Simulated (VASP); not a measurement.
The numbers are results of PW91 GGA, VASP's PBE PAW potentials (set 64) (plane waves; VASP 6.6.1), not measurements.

Input for VASP

### KPOINTS
```
Automatic mesh
0
Gamma
10 10 3
0 0 0
```

**POSCAR**
```
C
1
    1.2204547013    -2.1138890598     0.0000000000
    1.2204547013     2.1138890598     0.0000000000
    0.0000000000     0.0000000000     7.8647101949
C
4
Direct
  1.0000000000   1.0000000000   0.2500000000
  0.0000000000   1.0000000000   0.7500000000
  0.3333330000   0.6666670000   0.2500000000
  0.6666670000   0.3333330000   0.7500000000
```

### INCAR
```
# general
SYSTEM = C
PREC   = Accurate
ENCUT  = 520   # plane-wave cut-off (eV)
LREAL  = .FALSE.
LASPH  = .TRUE.   # aspherical one-centre terms

# electronic loop
EDIFF  = 1E-7
NELM   = 100   # most electronic steps
ALGO   = Normal   # blocked Davidson

# smearing
ISMEAR = 0
SIGMA  = 0.05

# functional
GGA    = 91   # PW91

# ions
IBRION = 2
NSW    = 30   # most ionic steps
ISIF   = 4   # ions and shape, fixed volume
EDIFFG = -0.01   # ionic stop

# output
LWAVE  = .FALSE.
LCHARG = .FALSE.
```

POTCAR, in this order: C (PBE.64 set). Program: vasp_std.

The resulting files:

### OSZICAR
```
       N       E                     dE             d eps       ncg     rms          rms(c)
DAV:   1     0.570270575920E+02    0.57027E+02   -0.81706E+03   680   0.121E+03
DAV:   2    -0.350213593422E+02   -0.92048E+02   -0.84476E+02   960   0.235E+02
DAV:   3    -0.395966297949E+02   -0.45753E+01   -0.45164E+01   840   0.533E+01
DAV:   4    -0.396711293864E+02   -0.74500E-01   -0.74405E-01   848   0.761E+00
DAV:   5    -0.396726913525E+02   -0.15620E-02   -0.15614E-02   856   0.112E+00    0.927E+00
DAV:   6    -0.376049257294E+02    0.20678E+01   -0.20128E+00   784   0.984E+00    0.539E+00
DAV:   7    -0.369166076596E+02    0.68832E+00   -0.24030E+00   780   0.108E+01    0.149E+00
DAV:   8    -0.369315238587E+02   -0.14916E-01   -0.84120E-02   760   0.197E+00    0.173E-01
DAV:   9    -0.369311263995E+02    0.39746E-03   -0.18658E-03   840   0.350E-01    0.882E-02
DAV:  10    -0.369316315540E+02   -0.50515E-03   -0.79546E-04   792   0.210E-01    0.388E-02
DAV:  11    -0.369316441548E+02   -0.12601E-04   -0.14579E-05   868   0.322E-02    0.533E-03
DAV:  12    -0.369316469025E+02   -0.27477E-05   -0.25860E-06   816   0.137E-02    0.531E-03
DAV:  13    -0.369316469454E+02   -0.42869E-07   -0.36185E-07   832   0.537E-03
   1 F= -.36931647E+02 E0= -.36931647E+02  d E =-.369316E+02
       N       E                     dE             d eps       ncg     rms          rms(c)
DAV:   1    -0.370575914657E+02   -0.12594E+00   -0.42176E+00   672   0.177E+01    0.123E+00
DAV:   2    -0.369903635655E+02    0.67228E-01   -0.87824E-02   744   0.231E+00    0.718E-01
DAV:   3    -0.369583823702E+02    0.31981E-01   -0.95205E-02   780   0.212E+00    0.195E-01
DAV:   4    -0.369586837479E+02   -0.30138E-03   -0.45207E-03   740   0.512E-01    0.631E-02
DAV:   5    -0.369584086281E+02    0.27512E-03   -0.82374E-04   816   0.204E-01    0.156E-02
DAV:   6    -0.369584289776E+02   -0.20350E-04   -0.38847E-05   816   0.492E-02    0.140E-02
DAV:   7    -0.369584321531E+02   -0.31755E-05   -0.17989E-05   800   0.351E-02    0.220E-03
DAV:   8    -0.369584322263E+02   -0.73215E-07   -0.45496E-07   824   0.541E-03
   2 F= -.36958432E+02 E0= -.36958432E+02  d E =-.267853E-01
       N       E                     dE             d eps       ncg     rms          rms(c)
DAV:   1    -0.369605643525E+02   -0.21322E-02   -0.65962E-02   672   0.220E+00    0.153E-01
DAV:   2    -0.369595091181E+02    0.10552E-02   -0.14168E-03   736   0.293E-01    0.898E-02
DAV:   3    -0.369589968101E+02    0.51231E-03   -0.15861E-03   796   0.274E-01    0.254E-02
DAV:   4    -0.369589966863E+02    0.12381E-06   -0.61383E-05   760   0.594E-02    0.101E-02
DAV:   5    -0.369589963961E+02    0.29021E-06   -0.58136E-06   808   0.204E-02    0.200E-03
DAV:   6    -0.369589966590E+02   -0.26288E-06   -0.36657E-07   840   0.462E-03    0.189E-03
DAV:   7    -0.369589968204E+02   -0.16142E-06   -0.33533E-07   784   0.488E-03    0.123E-04
DAV:   8    -0.369589968148E+02    0.55503E-08   -0.81243E-09   548   0.777E-04
   3 F= -.36958997E+02 E0= -.36958997E+02  d E =-.273499E-01
```

File OUTCAR:
```
------------------------ aborting loop because EDIFF is reached ----------------------------------------
  FORCE on cell =-STRESS in cart. coord.  units (eV):
  Direction    XX          YY          ZZ          XY          YZ          ZX
  --------------------------------------------------------------------------------------
  Total        0.1337755      0.1337754      0.1373504     -0.0000000     -0.0000000      0.0000000
  in kB        5.2816609      5.2816583      5.4228029     -0.0000000     -0.0000000      0.0000000
  external PRESSURE =       5.3287074 kB  Pullay stress =       0.0000000 kB
  volume of cell :       40.58
      direct lattice vectors                 reciprocal lattice vectors
     1.232575352 -2.134882608  0.000000000     0.405654712 -0.234204915 -0.000000000
     1.232575352  2.134882608 -0.000000000     0.405654712  0.234204915 -0.000000000
     0.000000000  0.000000000  7.710794020     0.000000000  0.000000000  0.129688330
 POSITION                                       TOTAL-FORCE (eV/Angst)
 -----------------------------------------------------------------------------------
      0.00000      0.00000      1.92770         0.000000     -0.000000      0.000000
      0.00000      0.00000      5.78310        -0.000000     -0.000000      0.000000
      1.23258      0.71163      1.92770        -0.000000      0.000000     -0.000000
      1.23258     -0.71163      5.78310         0.000000     -0.000000     -0.000000
 -----------------------------------------------------------------------------------
    total drift:                                0.000000     -0.000000      0.000000
  FREE ENERGIE OF THE ION-ELECTRON SYSTEM (eV)
  ---------------------------------------------------
  free  energy   TOTEN  =       -36.9589968148 eV

  energy  without entropy=      -36.9589968148  energy(sigma->0) =      -36.95899681

 reached required accuracy - stopping structural energy minimisation
```
(Selected blocks of OUTCAR.)

File CONTCAR:
```
C
   1.00000000000000
     1.2325753519170839   -2.1348826075847849    0.0000000000000000
     1.2325753519170839    2.1348826075847849   -0.0000000000000000
     0.0000000000000000    0.0000000000000000    7.7107940199005762
  C
     4
Direct
     0.0000000000000000    0.0000000000000000    0.2500000000000000
     0.0000000000000000    0.0000000000000000    0.7500000000000000
     0.3333330000000032    0.6666669999999968    0.2500000000000000
     0.6666669999999968    0.3333330000000032    0.7500000000000000
```

**OUTCAR**
```
 val. band max:        2.7034685463   @ k =   0.3000   0.3000   0.0000

 cond. band min:       4.3844970219   @ k =   0.3000   0.3000   0.0000


 Fermi energy:         3.0109652583

 k-point     1 :       0.0000    0.0000    0.0000
  band No.  band energies     occupation
      1     -16.0524      2.00000
      2     -15.9588      2.00000
      3      -4.5533      2.00000
      4      -3.6408      2.00000
      5       0.4219      2.00000
      6       0.4219      2.00000
      7       0.4257      2.00000
      8       0.4257      2.00000
      9       6.9365      0.00000
     10      11.3063      0.00000
     11      11.8136      0.00000
     12      11.8218      0.00000

 k-point     2 :       0.1000    0.0000    0.0000
  band No.  band energies     occupation
      1     -15.8157      2.00000
      2     -15.7237      2.00000
      3      -4.2669      2.00000
      4      -3.3647      2.00000
      5      -0.4919      2.00000
      6      -0.4828      2.00000
      7      -0.0501      2.00000
      8      -0.0433      2.00000
      9       7.2383      0.00000
     10      11.5708      0.00000
     11      11.8748      0.00000
     12      11.9150      0.00000

 k-point     3 :       0.2000    0.0000    0.0000
  band No.  band energies     occupation
      1     -15.1094      2.00000
      2     -15.0220      2.00000
      3      -3.4178      2.00000
      4      -2.6660      2.00000
      5      -2.6461      2.00000
      6      -2.5488      2.00000
      7      -1.0622      2.00000
      8      -1.0523      2.00000
      9       8.1442      0.00000
     10      11.6975      0.00000
     11      11.7869      0.00000
     12      11.9276      0.00000

 k-point     4 :       0.3000    0.0000    0.0000
  band No.  band energies     occupation
      1     -13.9467      2.00000
      2     -13.8668      2.00000
      3      -5.2773      2.00000
      4      -5.2449      2.00000
      5      -2.0477      2.00000
      6      -2.0476      2.00000
...
```

Without a dispersion term in the relaxation, distances and binding between the weakly bound layers, chains or molecules are unreliable, and so is what depends on them.

The compound is C in the graphite structure. This cell is one point of a volume scan, at 0.97 of the reference volume. Symmetry was kept, so distortions that lower it aren't found. Graphite is a semimetal: the gap of 1.68 eV between the printed band edges is an artefact of the 10 × 10 × 3 mesh, which misses the K point (1/3, 1/3, 0), where the bands meet.
